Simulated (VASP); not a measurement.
All values below come from PBE GGA, VASP's PBE PAW potentials (set 64) (plane waves; VASP).

The input files of a VASP run:

File POSCAR:
```
HgI
1
   -2.6045063941     2.6045063941     5.9113458910
    2.6045063941    -2.6045063941     5.9113458910
    2.6045063941     2.6045063941    -5.9113458910
Hg I
2 2
Direct
  0.8875182158   0.8875182158   0.0000000000
  0.1124817842   0.1124817842   0.0000000000
  0.6541440590   0.6541440590   0.0000000000
  0.3458559410   0.3458559410   0.0000000000
```

**INCAR**
```
SYSTEM = HgI
PREC = Accurate
ENCUT = 400
EDIFF = 1E-6
NELM = 100
ALGO = Normal
LREAL = .FALSE.
LASPH = .TRUE.
ISMEAR = 0
SIGMA = 0.05
GGA = PE
LMAXMIX = 6
LWAVE = .FALSE.
LCHARG = .TRUE.
```

KPOINTS:
```
Automatic mesh
0
Gamma
6 6 6
0 0 0
```

POTCAR, in this order: Hg I (PBE.64 set). Program: vasp_std.

Output of the run:

### OUTCAR
```
 ion  position               nearest neighbor table
   1  0.888  0.888  0.000-   2 2.66   3 2.76   4 3.72   4 3.72   4 3.72   4 3.72
   2  0.112  0.112  0.000-   1 2.66   4 2.76   3 3.72   3 3.72   3 3.72   3 3.72
   3  0.654  0.654  0.000-   1 2.76   2 3.72   2 3.72   2 3.72   2 3.72
   4  0.346  0.346  0.000-   2 2.76   1 3.72   1 3.72   1 3.72   1 3.72
  LATTYP: Found a body centered tetragonal cell.
 ALAT       =     5.2090127882
 C/A-ratio  =     2.2696607328
 Subroutine PRICEL returns:
 Original cell was already a primitive cell.
 Subroutine GETGRP returns: Found 16 space group operations
The static configuration has the point symmetry D_4h.
The dynamic configuration has the point symmetry D_4h.
 Subroutine INISYM returns: Found 16 space group operations
 Subroutine IBZKPT returns following result:
 Found     30 irreducible k-points:

 Following reciprocal coordinates:
            Coordinates               Weight
  0.000000  0.000000  0.000000      1.000000
  0.166667  0.000000  0.000000      8.000000
  0.333333  0.000000  0.000000      8.000000
  0.500000 -0.000000  0.000000      4.000000
  0.166667  0.166667  0.000000      8.000000
  0.333333  0.166667  0.000000     16.000000
  0.500000  0.166667  0.000000     16.000000
 -0.333333  0.166667 -0.000000     16.000000
 -0.166667  0.166667  0.000000      4.000000
  0.333333  0.333333  0.000000      8.000000
  0.500000  0.333333 -0.000000     16.000000
 -0.333333  0.333333  0.000000      4.000000
  0.500000  0.500000  0.000000      2.000000
  0.166667  0.166667  0.166667      8.000000
  0.333333  0.166667  0.166667      8.000000
 -0.166667  0.166667  0.166667      4.000000
  0.333333  0.333333  0.166667      4.000000
 -0.333333  0.333333  0.166667      8.000000
 -0.166667  0.333333  0.166667      8.000000
  0.500000  0.500000  0.166667      4.000000
 -0.333333  0.500000  0.166667     16.000000
 -0.166667  0.500000  0.166667      8.000000
 -0.333333 -0.333333  0.166667      8.000000
 -0.166667 -0.333333  0.166667      8.000000
 -0.166667 -0.166667  0.166667      2.000000
 -0.333333  0.333333  0.333333      4.000000
  0.500000  0.500000  0.333333      4.000000
 -0.333333  0.500000  0.333333      8.000000
 -0.333333 -0.333333  0.333333      2.000000
  0.500000  0.500000  0.500000      1.000000
   k-points           NKPTS =     30   k-points in BZ     NKDIM =     30   number of bands    NBANDS=     23
   number of dos      NEDOS =    301   number of ions     NIONS =      4
   total plane-waves  NPLWV = 110592
   dimension x,y,z NGX =    48 NGY =   48 NGZ =   48
   dimension x,y,z NGXF=    96 NGYF=   96 NGZF=   96
   ions per type =               2   2
   PREC   = accura    normal or accurate (medium, high low for compatibility)
   ISTART =      0    job   : 0-new  1-cont  2-samecut
   ICHARG =      2    charge: 1-file 2-atom 10-const
   ISPIN  =      1    spin polarized calculation?
   LNONCOLLINEAR =      F non collinear calculations
   LSORBIT =      F    spin-orbit coupling
   INIWAV =      1    electr: 0-lowe 1-rand  2-diag
   ENCUT  =  400.0 eV  29.40 Ry    5.42 a.u.  11.36 11.36 11.36*2*pi/ulx,y,z
   NELM   =    100;   NELMIN=  2; NELMDL= -5     # of ELM steps
   EDIFF  = 0.1E-05   stopping-criterion for ELM
   LREAL  =      F    real-space projection
   NLSPLINE    = F    spline interpolate recip. space projectors
   LMAXMIX     =    6 max onsite mixed and CHGCAR
   VOSKOWN=      0    Vosko Wilk Nusair interpolation
   EDIFFG = 0.1E-04   stopping-criterion for IOM
   NSW    =      0    number of steps for IOM
   NBLOCK =      1;   KBLOCK =      1    inner block; outer block
   IBRION =     -1    ionic relax: 0-MD 1-quasi-New 2-CG
   NFREE  =      0    steps in history (QN), initial steepest desc. (CG)
   ISIF   =      2    stress and relaxation
...
```

OSZICAR:
```
       N       E                     dE             d eps       ncg     rms          rms(c)
DAV:   1     0.220382754166E+03    0.22038E+03   -0.14405E+04  1380   0.115E+03
DAV:   2     0.735087470115E+01   -0.21303E+03   -0.20867E+03  1583   0.279E+02
DAV:   3    -0.479412887666E+01   -0.12145E+02   -0.12112E+02  1646   0.668E+01
DAV:   4    -0.496227729493E+01   -0.16815E+00   -0.16812E+00  1782   0.739E+00
DAV:   5    -0.496364646880E+01   -0.13692E-02   -0.13690E-02  1730   0.745E-01    0.691E+00
DAV:   6    -0.446576222322E+01    0.49788E+00   -0.10839E+00  1675   0.102E+01    0.547E+00
DAV:   7    -0.442770351247E+01    0.38059E-01   -0.42862E-01  1499   0.344E+00    0.255E+00
DAV:   8    -0.442637107661E+01    0.13324E-02   -0.56015E-02  1506   0.224E+00    0.588E-01
DAV:   9    -0.442590021176E+01    0.47086E-03   -0.12641E-02  1569   0.106E+00    0.183E-01
DAV:  10    -0.442566273810E+01    0.23747E-03   -0.17293E-03  1520   0.413E-01    0.706E-02
DAV:  11    -0.442571760872E+01   -0.54871E-04   -0.38865E-04  1534   0.133E-01    0.429E-02
DAV:  12    -0.442571007185E+01    0.75369E-05   -0.42918E-05  1597   0.410E-02    0.219E-02
DAV:  13    -0.442571241568E+01   -0.23438E-05   -0.60075E-06  1266   0.136E-02    0.684E-03
DAV:  14    -0.442571221523E+01    0.20044E-06   -0.83004E-07   970   0.480E-03
   1 F= -.44257122E+01 E0= -.44257122E+01  d E =-.243098E-15
```

File OUTCAR:
```
------------------------ aborting loop because EDIFF is reached ----------------------------------------
  FORCE on cell =-STRESS in cart. coord.  units (eV):
  Direction    XX          YY          ZZ          XY          YZ          ZX
  --------------------------------------------------------------------------------------
  Total        0.0635253      0.0635253      0.0527830      0.0000000      0.0000000      0.0000000
  in kB        0.6345414      0.6345414      0.5272393      0.0000000      0.0000000      0.0000000
  external PRESSURE =       0.5987740 kB  Pullay stress =       0.0000000 kB
  volume of cell :      160.40
      direct lattice vectors                 reciprocal lattice vectors
    -2.604506394  2.604506394  5.911345891     0.000000000  0.191974956  0.084583107
     2.604506394 -2.604506394  5.911345891     0.191974956  0.000000000  0.084583107
     2.604506394  2.604506394 -5.911345891     0.191974956  0.191974956  0.000000000
  FREE ENERGIE OF THE ION-ELECTRON SYSTEM (eV)
  ---------------------------------------------------
  free  energy   TOTEN  =        -4.4257122152 eV

  energy  without entropy=       -4.4257122152  energy(sigma->0) =       -4.42571222
```
(Selected blocks of OUTCAR.)

Without a dispersion term in the relaxation, distances and binding between the weakly bound layers, chains or molecules are unreliable, and so is what depends on them.

The structure comes from a computed database's HgI entry (I4/mmm); how it stands against other phases isn't given here. It was relaxed first, which changed the volume by +6 %.
